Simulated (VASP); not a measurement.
# LiGeN (R3m) in VASP: single point with PBE

Aim: the single point of LiGeN with PBE.

Program: VASP 6.6.1. These are calculated values, not measurements. Logs are shortened: lines on timing, memory, paths and dates and some standing lists are left out, and cuts for length are marked.

**1. The structure**

The structure is trigonal, space group R3m (No. 160). The conventional cell has a = 3.008 Å, b = 3.008 Å, c = 14.467 Å, α = 90.00°, β = 90.00°, γ = 120.00°. Li (site symmetry 3m) is surrounded by 3 N at 2.17 Å. Around Ge (site symmetry 3m) lie 3 N at 2.01 Å. N (site symmetry 3m) has 3 Ge at 2.01 Å and 3 Li at 2.17 Å as nearest neighbours.

The cell was built by a generator and needn't be a form met in nature.

**2. Single point, PBE**

INCAR reads:

```
PREC     = Accurate       # precision mode
ENCUT    = 520            # plane-wave cutoff, eV
EDIFF    = 1E-6           # SCF threshold, eV
ISMEAR   = 0              # smearing method
SIGMA    = 0.03           # smearing width, eV
LREAL    = F              # projectors in reciprocal space
LASPH    = T              # aspherical terms in the spheres
NELM     = 80             # most SCF steps
ALGO     = Normal         # electronic algorithm
ISIF     = 2              # what is computed and relaxed
LWAVE    = F              # write WAVECAR
LCHARG   = T              # write CHGCAR
GGA      = PE             # functional
LVHAR    = T            
NBANDS   = 18             # bands
KPAR     = 4
```

KPOINTS reads:

```
regular mesh
0
Gamma
  10 10 10
```

POSCAR reads:

```
LiGeN
1.0
    1.5038830000      0.8682670000      4.8224500000
   -1.5038830000      0.8682670000      4.8224500000
    0.0000000000     -1.7365340000      4.8224500000
Li Ge N
1 1 1
Direct
    0.9968740000      0.9968740000      0.9968740000
    0.4893340000      0.4893340000      0.4893340000
    0.7530020000      0.7530020000      0.7530020000
```

Potentials or basis: VASP PAW PBE potentials, release 64 (Li_sv, Ge_d, N).

Started as:

```sh
$ cat potpaw_PBE.64/Li_sv/POTCAR potpaw_PBE.64/Ge_d/POTCAR potpaw_PBE.64/N/POTCAR > POTCAR
$ mpirun -np 4 vasp_std > vasp.out
```

OUTCAR:

```text
PREC = Accurate
   ENCUT = 520
   EDIFF = 1E-6
   ISMEAR = 0
   LREAL = F
   LASPH = T
   NELM = 80
   ISIF = 2
   GGA = PE

 ion  position               nearest neighbor table
   1  0.997  0.997  0.997-   3 2.17   3 2.17   3 2.17
   2  0.489  0.489  0.489-   3 2.01   3 2.01   3 2.01
   3  0.753  0.753  0.753-   2 2.01   2 2.01   2 2.01   1 2.17   1 2.17   1 2.17

  LATTYP: Found a trigonal (rhomboedric) cell.
 ALAT       =     5.1255805197
 COS(alpha) =     0.8278242534

  Lattice vectors:

 A1 = (   1.5038830000,   0.8682670000,   4.8224500000)
 A2 = (  -1.5038830000,   0.8682670000,   4.8224500000)
 A3 = (   0.0000000000,  -1.7365340000,   4.8224500000)

Analysis of symmetry for initial positions (statically):
=====================================================================
 Subroutine PRICEL returns:
 Original cell was already a primitive cell.

 Routine SETGRP: Setting up the symmetry group for a
 trigonal (rhombohedral) supercell.

 Subroutine GETGRP returns: Found  6 space group operations
 (whereof  6 operations were pure point group operations)
 out of a pool of 12 trial point group operations.

The static configuration has the point symmetry C_3v.

Analysis of symmetry for dynamics (positions and initial velocities):
=====================================================================
 Subroutine PRICEL returns:
 Original cell was already a primitive cell.

 Routine SETGRP: Setting up the symmetry group for a
 trigonal (rhombohedral) supercell.

 Subroutine GETGRP returns: Found  6 space group operations
 (whereof  6 operations were pure point group operations)
 out of a pool of 12 trial point group operations.

The dynamic configuration has the point symmetry C_3v.

 Subroutine INISYM returns: Found  6 space group operations
 (whereof  6 operations are pure point group operations),
 and found     1 'primitive' translations

----------------------------------------------------------------------------------------

                                     Primitive cell

  volume of cell :      37.7821

  direct lattice vectors                    reciprocal lattice vectors
     1.503883000  0.868267000  4.822450000     0.332472672  0.191953243  0.069121159
    -1.503883000  0.868267000  4.822450000    -0.332472672  0.191953243  0.069121159
     0.000000000 -1.736534000  4.822450000     0.000000000 -0.383906487  0.069121159

  length of vectors
     5.125580520  5.125580520  5.125580390     0.390079300  0.390079300  0.390079383

  position of ions in fractional coordinates (direct lattice)
     0.996874000  0.996874000  0.996874000
     0.489334000  0.489334000  0.489334000
     0.753002000  0.753002000  0.753002000

  ion indices of the primitive-cell ions
   primitive index   ion index
                 1           1
                 2           2
                 3           3

----------------------------------------------------------------------------------------

 KPOINTS: regular mesh

Automatic generation of k-mesh.
 Grid dimensions read from file:
 generate k-points for:   10   10   10

 Generating k-lattice:

  Cartesian coordinates                     Fractional coordinates (reciprocal lattice)
     0.033247267  0.019195324  0.006912116     0.100000000 -0.000000000 -0.000000000
    -0.033247267  0.019195324  0.006912116    -0.000000000  0.100000000 -0.000000000
     0.000000000 -0.038390649  0.006912116    -0.000000000 -0.000000000  0.100000000

  Length of vectors
     0.039007930  0.039007930  0.039007938

  Shift w.r.t. Gamma in fractional coordinates (k-lattice)
     0.000000000  0.000000000  0.000000000

 Subroutine IBZKPT returns following result:
 ===========================================

 Found    116 irreducible k-points:

 Following reciprocal coordinates:
            Coordinates               Weight
  0.000000  0.000000  0.000000      1.000000
  0.100000 -0.000000 -0.000000      6.000000
  0.200000 -0.000000 -0.000000      6.000000
  0.300000  0.000000  0.000000      6.000000
  0.400000  0.000000 -0.000000      6.000000
  0.500000  0.000000 -0.000000      3.000000
[... 16 lines left out ...]
  0.300000  0.300000  0.000000      6.000000
  0.400000  0.300000  0.000000     12.000000
 [... further k-points ...]
   k-points           NKPTS =    116   k-points in BZ     NKDIM =    116   number of bands    NBANDS=     18
   number of dos      NEDOS =    301   number of ions     NIONS =      3
   total plane-waves  NPLWV =  64000
   dimension x,y,z NGX =    40 NGY =   40 NGZ =   40
   dimension x,y,z NGXF=    80 NGYF=   80 NGZF=   80
   ions per type =               1   1   1
   NGX,Y,Z   is equivalent  to a cutoff of  12.97, 12.97, 12.97 a.u.
   NGXF,Y,Z  is equivalent  to a cutoff of  25.95, 25.95, 25.95 a.u.
 SYSTEM =  unknown system
   PREC   = accura    normal or accurate (medium, high low for compatibility)
   ISTART =      0    job   : 0-new  1-cont  2-samecut
   ICHARG =      2    charge: 1-file 2-atom 10-const
   ISPIN  =      1    spin polarized calculation?
   LNONCOLLINEAR =      F non collinear calculations
   LSORBIT =      F    spin-orbit coupling
   LASPH  =      T    aspherical Exc in radial PAW
   ENCUT  =  520.0 eV  38.22 Ry    6.18 a.u.   9.53  9.53  9.53*2*pi/ulx,y,z
   NELM   =     80;   NELMIN=  2; NELMDL= -5     # of ELM steps
   EDIFF  = 0.1E-05   stopping-criterion for ELM
   LREAL  =      F    real-space projection
   EDIFFG = 0.1E-04   stopping-criterion for IOM
   NSW    =      0    number of steps for IOM
   IBRION =     -1    ionic relax: 0-MD 1-quasi-New 2-CG
   NFREE  =      0    steps in history (QN), initial steepest desc. (CG)
   ISIF   =      2    stress and relaxation
   ISYM   =      2    0-nonsym 1-usesym 2-fastsym
   POTIM  = 0.5000    time-step for ionic-motion
   TEBEG  =    0.0;   TEEND  =   0.0 temperature during run
   PSTRESS=    0.0 pullay stress
   NELECT =      22.0000    total number of electrons
   NUPDOWN=      -1.0000    fix difference up-down
   EMIN   =  10.00;   EMAX   =-10.00  energy-range for DOS
   EFERMI =   0.00;   METHOD = LEGACY
   ISMEAR =     0;   SIGMA  =   0.03  broadening in eV -4-tet -1-fermi 0-gaus
   EFERMI_NEDOS =   21; number of points for ismear=-14 and -15
   IALGO  =     38    algorithm
   IMIX   =      4    mixing-type and parameters
     AMIX     =   0.40;   BMIX     =  1.00
     AMIX_MAG =   1.60;   BMIX_MAG =  1.00
  volume/ion in A,a.u.               =      12.59        84.99
  Fermi-wavevector in a.u.,A,eV,Ry     =   1.367058  2.583365 25.427216  1.868848
  Thomas-Fermi vector in A             =   2.493144
   LORBIT       =      0    0 simple, 1 ext, 2 COOP (PROOUT), +10 PAW based schemes
   GGA     = PE    functional components
   LHFCALC =     F    Hartree Fock is set to
   AEXX    =    0.0000 exact exchange contribution
   IVDW    =     0    specifies the selected vdW correction
   LEPSILON=     F    determine dielectric tensor
   LRPA    =     F    only Hartree local field effects (RPA)
 non-spin polarized calculation
 Gauss-broadening in eV      SIGMA  =   0.03
  energy-cutoff  :      520.00
  volume of cell :       37.78
 maximum number of plane-waves:      1038
 NGX is ok and might be reduce to    40
   NGX = 19   NGY = 19   NGZ = 19

 number of electron      21.9999998 magnetization

 Free energy of the ion-electron system (eV)
  ---------------------------------------------------
  ext. energy  EPLUGINS =         0.00000000
  ---------------------------------------------------
  free energy    TOTEN  =       -15.61569788 eV

  energy without entropy =      -15.61569788  energy(sigma->0) =      -15.61569788

 E-fermi :   4.7771     XC(G=0): -10.2816

 val. band max:        4.5244136854   @ k =  -0.3000   0.5000   0.3000
 cond. band min:       6.0874472375   @ k =  -0.4000  -0.4000   0.1000
 fundamental gap:      1.5630335521
 Fermi energy:         4.7771451240

 k-point     1 :       0.0000    0.0000    0.0000
  band No.  band energies     occupation
      1     -40.8485      2.00000
      2     -19.4950      2.00000
      3     -19.4950      2.00000
      4     -19.3877      2.00000
      5     -19.3528      2.00000
      6     -19.3528      2.00000
[... 10 lines left out ...]
     17      19.2043      0.00000
     18      19.2043      0.00000

 k-point     2 :       0.1000   -0.0000   -0.0000
  band No.  band energies     occupation
      1     -40.8470      2.00000
      2     -19.5003      2.00000
      3     -19.4860      2.00000
      4     -19.3818      2.00000
      5     -19.3589      2.00000
      6     -19.3542      2.00000
[... 10 lines left out ...]
     17      18.2581      0.00000
     18      19.2302      0.00000

 k-point     3 :       0.2000   -0.0000   -0.0000
  band No.  band energies     occupation
      1     -40.8429      2.00000
      2     -19.5152      2.00000
      3     -19.4622      2.00000
      4     -19.3818      2.00000
      5     -19.3581      2.00000
      6     -19.3576      2.00000
[... 10 lines left out ...]
     17      17.7931      0.00000
     18      18.0289      0.00000

 k-point     4 :       0.3000    0.0000    0.0000
  band No.  band energies     occupation
      1     -40.8379      2.00000
      2     -19.5355      2.00000
      3     -19.4331      2.00000
      4     -19.4006      2.00000
      5     -19.3614      2.00000
      6     -19.3367      2.00000
[... 10 lines left out ...]
     17      16.9419      0.00000
     18      17.9836      0.00000

 k-point     5 :       0.4000    0.0000   -0.0000
  band No.  band energies     occupation
      1     -40.8339      2.00000
      2     -19.5530      2.00000
      3     -19.4158      2.00000
      4     -19.4104      2.00000
      5     -19.3634      2.00000
      6     -19.3185      2.00000
[... 10 lines left out ...]
     17      16.6607      0.00000
     18      18.2411      0.00000

 k-point     6 :       0.5000    0.0000   -0.0000
  band No.  band energies     occupation
      1     -40.8324      2.00000
      2     -19.5599      2.00000
      3     -19.4214      2.00000
      4     -19.4024      2.00000
      5     -19.3635      2.00000
      6     -19.3116      2.00000
[... 10 lines left out ...]
     17      16.6657      0.00000
     18      18.3267      0.00000

 k-point     7 :       0.1000    0.1000   -0.0000
  band No.  band energies     occupation
      1     -40.8470      2.00000
      2     -19.5003      2.00000
      3     -19.4860      2.00000
      4     -19.3818      2.00000
      5     -19.3589      2.00000
      6     -19.3542      2.00000
[... 10 lines left out ...]
     17      18.7663      0.00000
     18      19.2954      0.00000

 k-point     8 :       0.2000    0.1000   -0.0000
  band No.  band energies     occupation
      1     -40.8441      2.00000
      2     -19.5083      2.00000
      3     -19.4718      2.00000
      4     -19.3777      2.00000
      5     -19.3622      2.00000
      6     -19.3568      2.00000
[... 10 lines left out ...]
     17      17.5753      0.00000
     18      18.5656      0.00000
[... 229 lines left out ...]
     17      15.7817      0.00000
     18      17.5312      0.00000

 k-point    20 :      -0.4000    0.2000   -0.0000
  band No.  band energies     occupation
      1     -40.8311      2.00000
      2     -19.5331      2.00000
      3     -19.4288      2.00000
      4     -19.4062      2.00000
      5     -19.3772      2.00000
      6     -19.3126      2.00000
[... 10 lines left out ...]
     17      16.0770      0.00000
     18      17.2821      0.00000

 k-point    21 :      -0.3000    0.2000    0.0000
  band No.  band energies     occupation
      1     -40.8323      2.00000
      2     -19.5311      2.00000
      3     -19.4316      2.00000
      4     -19.4058      2.00000
      5     -19.3753      2.00000
      6     -19.3158      2.00000
[... 10 lines left out ...]
     17      16.0294      0.00000
     18      17.4708      0.00000

 k-point    22 :      -0.2000    0.2000    0.0000
  band No.  band energies     occupation
      1     -40.8356      2.00000
      2     -19.5269      2.00000
      3     -19.4398      2.00000
      4     -19.4013      2.00000
      5     -19.3693      2.00000
      6     -19.3268      2.00000
[... 10 lines left out ...]
     17      16.6205      0.00000
     18      17.6064      0.00000

 k-point    23 :       0.3000    0.3000    0.0000
  band No.  band energies     occupation
      1     -40.8379      2.00000
      2     -19.5355      2.00000
      3     -19.4331      2.00000
      4     -19.4005      2.00000
      5     -19.3613      2.00000
      6     -19.3366      2.00000
[... 10 lines left out ...]
     17      16.8025      0.00000
     18      17.8310      0.00000

 k-point    24 :       0.4000    0.3000    0.0000
  band No.  band energies     occupation
      1     -40.8351      2.00000
      2     -19.5392      2.00000
      3     -19.4267      2.00000
      4     -19.4066      2.00000
      5     -19.3659      2.00000
      6     -19.3244      2.00000
[... 10 lines left out ...]
     17      16.0276      0.00000
     18      17.4050      0.00000

 [... further k-points ...]

------------------------ aborting loop because EDIFF is reached ----------------------------------------

  FORCE on cell =-STRESS in cart. coord.  units (eV):
  Direction    XX          YY          ZZ          XY          YZ          ZX
  --------------------------------------------------------------------------------------
  -------------------------------------------------------------------------------------
  Total        0.0071955      0.0071955      0.0029008      0.0000000     -0.0000000      0.0000000
  in kB        0.3051318      0.3051316      0.1230112      0.0000000     -0.0000000      0.0000000
  external PRESSURE =       0.2444249 kB  Pullay stress =       0.0000000 kB

 VOLUME and BASIS-vectors are now :
 -----------------------------------------------------------------------------
  energy-cutoff  :      520.00
  volume of cell :       37.78
      direct lattice vectors                 reciprocal lattice vectors
     1.503883000  0.868267000  4.822450000     0.332472672  0.191953243  0.069121159
    -1.503883000  0.868267000  4.822450000    -0.332472672  0.191953243  0.069121159
     0.000000000 -1.736534000  4.822450000     0.000000000 -0.383906487  0.069121159

 POSITION                                       TOTAL-FORCE (eV/Angst)
 -----------------------------------------------------------------------------------
      0.00000      0.00000     14.42213         0.000000      0.000000      0.004103
      0.00000      0.00000      7.07937         0.000000     -0.000000     -0.002855
      0.00000      0.00000     10.89394         0.000000     -0.000000     -0.001248
 -----------------------------------------------------------------------------------
    total drift:                                0.000000      0.000003      0.000189

  FREE ENERGIE OF THE ION-ELECTRON SYSTEM (eV)
  ---------------------------------------------------
  free  energy   TOTEN  =       -15.6156978771 eV

  energy  without entropy=      -15.6156978771  energy(sigma->0) =      -15.61569788
```

Run time: 42 s. Hardware: 4 MPI ranks of Intel Xeon Platinum 8559C (Emerald Rapids), shared host; peak memory 0.28 GiB.

Results:

* Free energy: -15.6157 eV
* Largest force: 0.004 eV/Å
* Band gap on the k mesh: 1.56 eV, indirect (least direct gap 2.39 eV)

Forces in eV/Å, atoms in the order of the input:
```
Li   0.000  0.000  0.004
Ge   0.000  0.000 -0.003
N    0.000  0.000 -0.001
```

Caveat: the cutoff is under 1.25 times the usual one of these potentials, so pressure, stress and relaxed cells hold a basis-set (Pulay) error. A hybrid or GW would open this gap; PBE tends to underestimate it.
